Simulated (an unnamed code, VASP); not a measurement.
# GeCl2 (fluorite type (invented)) in two plane-wave programs

One calculation is typed for both programs; each brings its own data sets. How far apart do they land? The cell is generated by rule, not measured, and may not be a known phase. The cell is taken from a series of runs on this material, whose earlier steps may have relaxed, scaled, displaced or heated it; both programs get it as it stands.

Main program and level: unnamed code; plane waves, with VASP 6.6.1 beside it; LDA.

## Step 1: Set-up

Symmetry: Fm-3m, No. 225, cubic system. Conventional cell: a = 6.397 Å, b = 6.397 Å, c = 6.397 Å, α = 90.00°, β = 90.00°, γ = 90.00°. Ge has 8 Cl at 2.77 Å nearest. Nearest to Cl lie 4 Ge at 2.77 Å. Farther neighbours and most contacts between anions are not listed.

## Step 2: VASP: relaxation of cell and atoms, LDA

The relaxed volume is the usual yardstick between codes: in a stiff, nearly cubic crystal its relative difference is about their pressure difference at one cell divided by the bulk modulus.

Lines of VASP's logs that name or quote its potential files are left out.

Contents of INCAR:

```
SYSTEM = GeCl2
PREC = Accurate
ENCUT = 500
EDIFF = 1E-07
NELM = 120
ISMEAR = 0
SIGMA = 0.02
LREAL = .FALSE.
ALGO = Normal
GGA = PW92
NBANDS = 20
LORBIT = 11
LWAVE = .FALSE.
LCHARG = .FALSE.
ISIF = 3
IBRION = 2
NSW = 80
EDIFFG = -0.005
LASPH = .TRUE.
GGA_COMPAT = .FALSE.
NELMIN = 4
EFERMI = MIDGAP
KPAR = 2
```

Contents of POSCAR:

```
GeCl2
1.0
    0.0000000000      3.1985580000      3.1985580000
    3.1985580000      0.0000000000      3.1985580000
    3.1985580000      3.1985580000      0.0000000000
Ge Cl
1 2
Direct
    0.0000000000      0.0000000000      0.0000000000
    0.2500000000      0.2500000000      0.2500000000
    0.7500000000      0.7500000000      0.7500000000
```

Contents of KPOINTS:

```
Automatic mesh
0
Gamma
8 8 8
0 0 0
```

Potentials, in the order of the species: Ge_d and Cl (LDA family, release 64).

Command:

```console
$ mpirun -np 2 vasp_std
```

Numbers of over 12 decimals in the logs are rounded to 6 here.

The program printed:

```text
[banner, memory and clock lines left out]
running    2 mpi-ranks, on    1 nodes
 distrk:  each k-point on    1 cores,    2 groups
 distr:  one band on    1 cores,    1 groups

 POSCAR found type information on POSCAR GeCl
 POSCAR found :  2 types and       3 ions
|                                                                             |
|               ----> ADVICE to this user running VASP <----                  |
|                                                                             |
|     You enforced a specific xc type in the INCAR file but a different       |
|     [... a line on the potential file left out ...]
|     I HOPE YOU KNOW WHAT YOU ARE DOING!                                     |
|                                                                             |

 LDA part: xc-table for (Slater(with rela. corr.)+PW92), standard interpolation
 POSCAR, INCAR and KPOINTS ok, starting setup
 FFT: planning ... GRIDC
 FFT: planning ... GRID_SOFT
 FFT: planning ... GRID
 WAVECAR not read
 entering main loop
       N       E                     dE             d eps       ncg     rms          rms(c)
DAV:   1     0.240460250035E+03    0.24046E+03   -0.13472E+04  1364   0.248E+03
DAV:   2     0.198555766792E+02   -0.22060E+03   -0.20918E+03  1336   0.610E+02
DAV:   3    -0.108623228892E+02   -0.30718E+02   -0.30252E+02  1340   0.136E+02
DAV:   4    -0.121171253512E+02   -0.12548E+01   -0.12518E+01  1336   0.312E+01
DAV:   5    -0.121508750242E+02   -0.33750E-01   -0.33746E-01  1480   0.537E+00    0.618E+00
DAV:   6    -0.117077984850E+02    0.44308E+00   -0.10911E+00  1584   0.712E+00    0.369E+00
DAV:   7    -0.116866850305E+02    0.21113E-01   -0.20130E-01  1448   0.230E+00    0.185E+00
DAV:   8    -0.116850131731E+02    0.16719E-02   -0.34725E-02  1552   0.186E+00    0.258E-01
DAV:   9    -0.116837797943E+02    0.12334E-02   -0.55519E-03  1616   0.693E-01    0.682E-02
DAV:  10    -0.116838293950E+02   -0.49601E-04   -0.38417E-04  1324   0.120E-01    0.345E-02
DAV:  11    -0.116838358911E+02   -0.64961E-05   -0.17729E-05  1396   0.337E-02    0.180E-02
DAV:  12    -0.116838359377E+02   -0.46645E-07   -0.29111E-06  1408   0.248E-02    0.906E-03
DAV:  13    -0.116838358474E+02    0.90363E-07   -0.11707E-06  1492   0.127E-02    0.210E-03
DAV:  14    -0.116838358590E+02   -0.11592E-07   -0.12074E-07   992   0.423E-03
   1 F= -.11683836E+02 E0= -.11683836E+02  d E =-.116838E+02
 curvature:   0.00 expect dE= 0.000E+00 dE for cont linesearch  0.000E+00
 trial: gam= 0.00000 g(F)=  0.298E-48 g(S)=  0.120E-02 ort = 0.000E+00 (trialstep = 0.100E+01)
 search vector abs. value=  0.120E-02
 bond charge predicted
       N       E                     dE             d eps       ncg     rms          rms(c)
DAV:   1    -0.116977862732E+02   -0.13950E-01   -0.21743E-01  1496   0.603E+00    0.728E-01
DAV:   2    -0.116870869374E+02    0.10699E-01   -0.19073E-02  1536   0.144E+00    0.303E-01
DAV:   3    -0.116846741256E+02    0.24128E-02   -0.47358E-03  1520   0.818E-01    0.127E-01
DAV:   4    -0.116843803381E+02    0.29379E-03   -0.27805E-04  1476   0.120E-01    0.541E-02
DAV:   5    -0.116843423510E+02    0.37987E-04   -0.33972E-05  1288   0.474E-02    0.148E-02
DAV:   6    -0.116843414831E+02    0.86784E-06   -0.30958E-06  1392   0.242E-02    0.554E-03
DAV:   7    -0.116843415896E+02   -0.10642E-06   -0.28239E-07  1184   0.423E-03    0.146E-03
DAV:   8    -0.116843415675E+02    0.22072E-07   -0.27593E-08   672   0.251E-03
   2 F= -.11684342E+02 E0= -.11684342E+02  d E =-.505709E-03
 trial-energy change:   -0.000506  1 .order   -0.000516   -0.001201    0.000170
 step:   0.8714(harm=  0.8763)  dis= 0.00000  next Energy=   -11.684352 (dE=-0.517E-03)
 bond charge predicted
       N       E                     dE             d eps       ncg     rms          rms(c)
DAV:   1    -0.116845748577E+02   -0.23327E-03   -0.35758E-03  1496   0.764E-01    0.939E-02
DAV:   2    -0.116843978324E+02    0.17703E-03   -0.31648E-04  1544   0.187E-01    0.389E-02
DAV:   3    -0.116843581927E+02    0.39640E-04   -0.77917E-05  1512   0.105E-01    0.164E-02
DAV:   4    -0.116843532983E+02    0.48944E-05   -0.46250E-06  1472   0.155E-02    0.688E-03
DAV:   5    -0.116843526859E+02    0.61238E-06   -0.56242E-07  1228   0.608E-03    0.190E-03
DAV:   6    -0.116843526716E+02    0.14338E-07   -0.45826E-08   636   0.311E-03
   3 F= -.11684353E+02 E0= -.11684353E+02  d E =-.516813E-03
 curvature:  -0.44 expect dE=-0.383E-07 dE for cont linesearch -0.383E-07
 trial: gam= 0.00000 g(F)=  0.363E-47 g(S)=  0.877E-07 ort =-0.103E-04 (trialstep = 0.974E+00)
 search vector abs. value=  0.878E-07
 reached required accuracy - stopping structural energy minimisation
```

Parts of OUTCAR (step 2):

```text
ion  position               nearest neighbor table
   1  0.000  0.000  0.000-   3 2.77   3 2.77   3 2.77   2 2.77   3 2.77   2 2.77   2 2.77   2 2.77

  LATTYP: Found a face centered cubic cell.
 ALAT       =     6.3971160000

 Subroutine GETGRP returns: Found 48 space group operations
 (whereof 48 operations were pure point group operations)

The static configuration has the point symmetry O_h .

 Found     29 irreducible k-points:

   k-points           NKPTS =     29   k-points in BZ     NKDIM =     29   number of bands    NBANDS=     20

   dimension x,y,z NGX =    36 NGY =   36 NGZ =   36
   dimension x,y,z NGXF=    72 NGYF=   72 NGZF=   72

   ENCUT  =  500.0 eV  36.75 Ry    6.06 a.u.   8.25  8.25  8.25*2*pi/ulx,y,z

   NELECT =      28.0000    total number of electrons

 k-points in reciprocal lattice and weights: Automatic mesh
   0.00000000  0.00000000  0.00000000       0.002
   0.12500000  0.00000000  0.00000000       0.016
   0.25000000  0.00000000  0.00000000       0.016
   0.37500000  0.00000000  0.00000000       0.016
   0.50000000  0.00000000  0.00000000       0.008
   0.12500000  0.12500000  0.00000000       0.012
   0.25000000  0.12500000  0.00000000       0.047
   0.37500000  0.12500000  0.00000000       0.047
   0.50000000  0.12500000  0.00000000       0.047
[...]
-0.37500000  0.50000000  0.12500000       0.023
  -0.25000000  0.50000000  0.25000000       0.012

 average (electrostatic) potential at core
       1 -77.0030       2 -95.7973       3 -95.7973

 E-fermi :   3.6924

 k-point     1 :       0.0000    0.0000    0.0000
  band No.  band energies     occupation
    ...
     10      -0.5381      2.00000
     11      -0.5381      2.00000
     12       0.8560      2.00000
     13       0.8560      2.00000
     14       0.8560      2.00000
     15       5.1031      0.00000
     16       5.1031      0.00000
     17       5.1031      0.00000
     18      10.3867      0.00000
     19      10.3867      0.00000
    ...

 k-point     2 :       0.1250    0.0000    0.0000
  band No.  band energies     occupation
    ...
     10      -0.5596      2.00000
     11      -0.5596      2.00000
     12       0.7646      2.00000
     13       0.7646      2.00000
     14       1.3958      2.00000
     15       5.2308      0.00000
     16       5.2953      0.00000
     17       5.2953      0.00000
     18      10.6649      0.00000
     19      10.6649      0.00000
    ...

 k-point     3 :       0.2500    0.0000    0.0000
  band No.  band energies     occupation
    ...
     10      -0.5938      2.00000
     11      -0.5938      2.00000
     12       0.5348      2.00000
     13       0.5348      2.00000
     14       2.0855      2.00000
     15       5.8166      0.00000
     16       5.8166      0.00000
     17       5.8749      0.00000
     18      11.3533      0.00000
     19      11.3533      0.00000
    ...

  Total       -0.0013479     -0.0013479     -0.0013479      0.0000000      0.0000000      0.0000000
  in kB       -0.0327794     -0.0327794     -0.0327794      0.0000000      0.0000000      0.0000000
  external PRESSURE =      -0.0327794 kB  Pullay stress =       0.0000000 kB

  energy-cutoff  :      500.00
  volume of cell :       65.88
      direct lattice vectors                 reciprocal lattice vectors
    -0.000000000  3.205629252  3.205629252    -0.155975617  0.155975617  0.155975617
     3.205629252  0.000000000  3.205629252     0.155975617 -0.155975617  0.155975617
     3.205629252  3.205629252 -0.000000000     0.155975617  0.155975617 -0.155975617

 POSITION                                       TOTAL-FORCE (eV/Angst)
 -----------------------------------------------------------------------------------
      0.00000      0.00000      0.00000        -0.000000      0.000000      0.000000
      1.60281      1.60281      1.60281        -0.000000     -0.000000     -0.000000
      4.80844      4.80844      4.80844         0.000000      0.000000      0.000000
 -----------------------------------------------------------------------------------
    total drift:                               -0.000000      0.000000      0.000000

  FREE ENERGIE OF THE ION-ELECTRON SYSTEM (eV)
  ---------------------------------------------------
  free  energy   TOTEN  =       -11.6843526716 eV

  energy  without entropy=      -11.6843526716  energy(sigma->0) =      -11.68435267

 reached required accuracy - stopping structural energy minimisation

 total charge
# of ion       s       p       d       tot
------------------------------------------
    1        1.440   0.487  10.022  11.949
    2        1.607   3.473   0.000   5.081
    3        1.607   3.473   0.000   5.081
--------------------------------------------------
tot          4.654   7.434  10.022  22.110

[... 3 further parts left out ...]
```

## Step 3: unnamed code: relaxation of cell and atoms, LDA

The unnamed code runs on its default PAW (the set named soft_2) files.

The same cell, functional (in two slightly different forms), mesh and smearing now go to the unnamed code, which takes its cutoff from its data sets.

Contents of input.yaml:

```yaml
crystal:
  lattice:
    - [0.0, 3.198557534, 3.198557534]
    - [3.198557534, 0.0, 3.198557534]
    - [3.198557534, 3.198557534, 0.0]
  atoms:
    - { symbol: Ge, position: [0.0, 0.0, 0.0] }
    - { symbol: Cl, position: [0.25, 0.25, 0.25] }
    - { symbol: Cl, position: [0.75, 0.75, 0.75] }
kpoints:
  mp_grid: { grid: [8, 8, 8] }
hamiltonian:
  xc: lda
scf:
  occupations: { method: gaussian, width: 0.02 }
output:
  forces: true
  stress: true
  eigenvalues: true
  write_density: true
  write_potential: true
  elf: true
  volumetric_format: npy
relax:
  adjacent_minimum: "off"
  f_tol: 0.005
  max_steps: 80
  cell: { stress_tol: 0.05 }
```

Command:

```console
$ dft run input.yaml --threads 2 --pin off --max-ram 5120MiB --backend cpu --events-out ev --progress --plain --runs-dir out
```

The program printed:

```text
Engine: dft, aarch64-unknown-linux-gnu
Pseudopotentials: kind: paw
Pseudopotential: Ge, paw, valence charge 14, recommended cutoff 420 eV (normal), Ge.paw
Pseudopotential: Cl, paw, valence charge 7, recommended cutoff 420 eV (normal), Cl.paw
Functional definition: SPW92
  exchange = slater_x
  correlation = pw_c
Crystal: 3 atoms, lattice volume = 65.447 Å³
Basis set: ecut = 420 eV, 1243 PW (Γ)
Bands: 18, of which v1, the nominal top of the filled ones, is band 14 counted from 1 (13 counted from 0)
Symmetry: 48 space group operations
Space group: Fm-3m (ITA 225), of the structure as read, at distance tolerance 4.0e-5 Å
k-points: 29 of 512
Non-local potential: Ge, projectors of the file, l = 0: 2, l = 1: 2, l = 2: 3, l = 3: 1
Non-local potential: Cl, projectors of the file, l = 0: 2, l = 1: 2, l = 2: 2
PAW form: soft (Blöchl's): semilocal exchange-correlation on the pseudo side does not see the compensation charge
PAW frozen core: Ge, regenerated for the run's functional, and the local potential with it (the file was generated under x = pbe(κ = 0.804, μ = 0.219515), c = pbe(β = 0.066725))
PAW frozen core: Cl, regenerated for the run's functional, and the local potential with it (the file was generated under x = pbe(κ = 0.804, μ = 0.219515), c = pbe(β = 0.066725))
PAW one-centre angular grid: Ge, 590 points (default); XC on 64 Gauss nodes
PAW one-centre angular grid: Cl, 110 points (default); XC on 64 Gauss nodes
Initial density: superposition of atomic densities (neutral atoms: chi_scale 0, normalization atom), corrected by the library's trained network
Initial wavefunctions: pseudopotential atomic-orbital guess
Functional: x = slater, c = lda
SCF iter   1: F=—  HF=-6305.808177 eV  |F-HF|=—  |Δ(HF+E_count)|=         —  Δρ=6.60e-3  dr2=3.50e-2  ethr=1.77e-3  ⟨swp⟩=6.7  Hψ=2598  notcnv=0
preconditioner: auto → none  [insulator: Δε(μ)=2.165 eV  Ē_g=17.121 eV  σ=0.020 eV  W_gap=1.00  n_scr=14 (ndim 8)  ℏωp=24.3 eV  f_vac=0.067  D(μ)=0.00/eV (n_scr^D=0)  ε∞_Penn≈3.0]
SCF iter   2: F=—  HF=-6305.796893 eV  |F-HF|=—  |Δ(HF+E_count)|=   1.13e-2  Δρ=2.96e-3  dr2=3.67e-3  ethr=1.25e-4  ⟨swp⟩=2.6  Hψ=1031  notcnv=0
SCF iter   3: F=—  HF=-6305.795828 eV  |F-HF|=—  |Δ(HF+E_count)|=   1.06e-3  Δρ=1.31e-3  dr2=5.78e-4  ethr=1.31e-5  ⟨swp⟩=2.8  Hψ=1009  notcnv=0
SCF iter   4: F=—  HF=-6305.795720 eV  |F-HF|=—  |Δ(HF+E_count)|=   1.08e-4  Δρ=4.13e-4  dr2=5.26e-5  ethr=2.07e-6  ⟨swp⟩=1.9  Hψ=853  notcnv=0
SCF iter   5: F=—  HF=-6305.795704 eV  |F-HF|=—  |Δ(HF+E_count)|=   1.66e-5  Δρ=6.50e-5  dr2=1.27e-6  ethr=1.88e-7  ⟨swp⟩=2.0  Hψ=667  notcnv=0
SCF iter   6: F=-6305.795704 eV  HF=-6305.795704 eV  |F-HF|=2.69e-9  |Δ(HF+E_count)|=   4.31e-8  Δρ=8.23e-6  dr2=2.26e-8  ethr=3.57e-10  ⟨swp⟩=9.0  Hψ=3626  notcnv=0
SCF 1 converged in 6 iterations: F = -6305.795704 eV  dr2 = 2.26e-8
  greatest PAW one-centre occupation: 0.999 electrons in one spin orbital (limit 2), on the Ge atom at site 0 (counted from 0), in its partial waves of l = 2
relax step   1: F+E_penalty+E_count = -6305.79570391 eV  Δ(F+E_penalty+E_count) = +0.000e0 eV  max|allowed force component| = 2.467e-17 eV/Å  Δτ_max = 0.0000 Å  P = +0.427 GPa  Ω = 65.447 Å³  (6 SCF iters, dr2 threshold 1.00e-7 eV, accepted)
[...]
relax step   2: F+E_penalty+E_count = -6305.79624413 eV  Δ(F+E_penalty+E_count) = -5.402e-4 eV  max|allowed force component| = 1.249e-16 eV/Å  Δτ_max = 0.0000 Å  P = -0.136 GPa  Ω = 66.103 Å³  energy of the carried Pulay correction = -4.549e-5 eV  (5 SCF iters, dr2 threshold 3.00e-7 eV, accepted)
[...]
relax step   3: F+E_penalty+E_count = -6305.79632378 eV  Δ(F+E_penalty+E_count) = -7.966e-5 eV  max|allowed force component| = 3.547e-16 eV/Å  Δτ_max = 0.0000 Å  P = -0.002 GPa  Ω = 65.944 Å³  energy of the carried Pulay correction = -3.449e-5 eV  (4 SCF iters, dr2 threshold 4.59e-8 eV, accepted)
[...]
relax step   4: F+E_penalty+E_count = -6305.79635586 eV  Δ(F+E_penalty+E_count) = -3.208e-5 eV  max|allowed force component| = 3.855e-16 eV/Å  Δτ_max = 0.0000 Å  P = -0.002 GPa  Ω = 65.944 Å³  stress off target by 2.07e-3 GPa  SCF on the basis re-selected at this cell (its energy is not comparable with the rows above)  (5 SCF iters)
basis re-selected at this cell: Δ(F+E_penalty+E_count) = -3.208e-5 eV, ΔP = +0.000 GPa vs the last step (what re-selecting the basis moved, of the pressure what is left beyond the Pulay correction that the steps carried, after the strain that the cell walked since its last selection, with what the two solves' SCF thresholds leave and, on support functions, any second-order correction that the steps lacked; it is no m [...]
SCF converged after 5 iterations
Free energy (F): -6305.796356 eV
Harris-Foulkes:  -6305.796356 eV  (|F-HF|=3.64e-12)
Internal energy: -6305.796356 eV  (E = F + TS)
E sigma→0 (E₀):  -6305.796356 eV
Fermi energy:    5.784492 eV
--- Per-component energies (eV) ---
  E_band       = -208.404492
  E_kinetic    = 431.012384
  E_local      = -3006.550093  (includes V_loc(G=0)·N_el)
  E_nonlocal   = 474.605971
  E_hartree    = 1248.512321
  E_xc         = -286.478398
  E_vxc        = -307.013471  (∫ρ·V_xc dr)
  E_paw        = -3183.111467  (= ΣΔE_a)
  E_vpaw       = -297.484338  (= ΣTr[D̂ρ^β])
  E_aug_tail   = 0.000459  (compensation charges beyond the density's cutoff)
  E_ewald      = -1986.076842
  E_core_change = 2.289310  (= ΣΔE_core)
  E_smearing   = -0.000000  (= −TS)
  E_closure    = -0.000000  (closes the sum)
  Σ components = -6305.796356   (vs F -6305.796356, Δ=0.00e0)
--- Forces (eV/Å), atoms counted from 1 ---
  atom   1  Ge     0.00000000    -0.00000000     0.00000000
  atom   2  Cl    -0.00000000    -0.00000000    -0.00000000
  atom   3  Cl     0.00000000     0.00000000     0.00000000
  max |Σ_I F_I| component: 1.20e-16 eV/Å
--- Stress (GPa, compression-positive) ---
       -0.002069      -0.000000      -0.000000
       -0.000000      -0.002069      -0.000000
       -0.000000      -0.000000      -0.002069
  P = ⅓ Tr σ = -0.0021 GPa (-0.021 kbar)
--- Band table (eV; the first three rows and the last of 29) ---
  k-point 0: bands = [... 10 lower, 1.5708, 2.9622, 2.9622, 2.9622, 7.1973, 7.1973, 7.1973, 12.3936]
  k-point 1: bands = [... 10 lower, 1.5493, 2.8710, 2.8710, 3.4974, 7.3242, 7.3887, 7.3887, 12.6695]
  k-point 2: bands = [... 10 lower, 1.5151, 2.6417, 2.6417, 4.1817, 7.9085, 7.9085, 7.9665, 13.3557]
  k-point 28: bands = [... 10 lower, 1.6938, 3.7669, 4.0742, 4.1647, 9.0499, 9.0887, 9.0887, 12.4259]
--- Relaxed structure (3 steps of the walk, 3 accepted, 1 SCFs on fresh bases) ---
  F+E_penalty+E_count = -6305.79635586 eV   max|allowed force component| = 3.855e-16 eV/Å   (the final SCF, on the basis selected at the relaxed cell)
  cell:  # Å, volume = 65.9441 Å³
    - [0, 3.206629, 3.206629]
    - [3.206629, 0, 3.206629]
    - [3.206629, 3.206629, 0]
  atoms:
    - { symbol: Ge, position: [0, 0, 0] }
    - { symbol: Cl, position: [0.250000, 0.250000, 0.250000] }
    - { symbol: Cl, position: [0.750000, 0.750000, 0.750000] }
```

Run time: 6 s. Hardware: 2 threads of Arm Neoverse V1, shared host.

## Step 4: Side by side

Known differences besides the potentials themselves: the cutoff is 420 eV in the unnamed code and 500 eV in VASP; VASP's log shows a relativistic correction to its local exchange, the unnamed code's none; the unnamed code adds a Pulay correction to the stress that steers its cell, VASP none. Total energies have different zeros and are not compared.

The two programs side by side:

| quantity | unnamed code | VASP | difference |
| --- | --- | --- | --- |
| volume (Å³) | 65.94 | 65.88 | +0.09 % |
| edge a after relaxation, in the typed setting (Å) | 4.535 | 4.533 | +0.03 % |

(Part 1 of 2 ends here.)

[Lines on the potential files, build, host, timing and source positions are cut from VASP's logs without a mark.]

[Logs are printed without paths, hosts, clocks, repeated set-up lines and the standing remarks that a program may print on its own settings, such as how far it seeks lower states.]

[Hosts, paths, dates, database ids (printed as entryN), source tags and the programs' standing remarks are cut or masked in the printed files.]

[VASP runs that did not converge can be left out without a line of their own.]
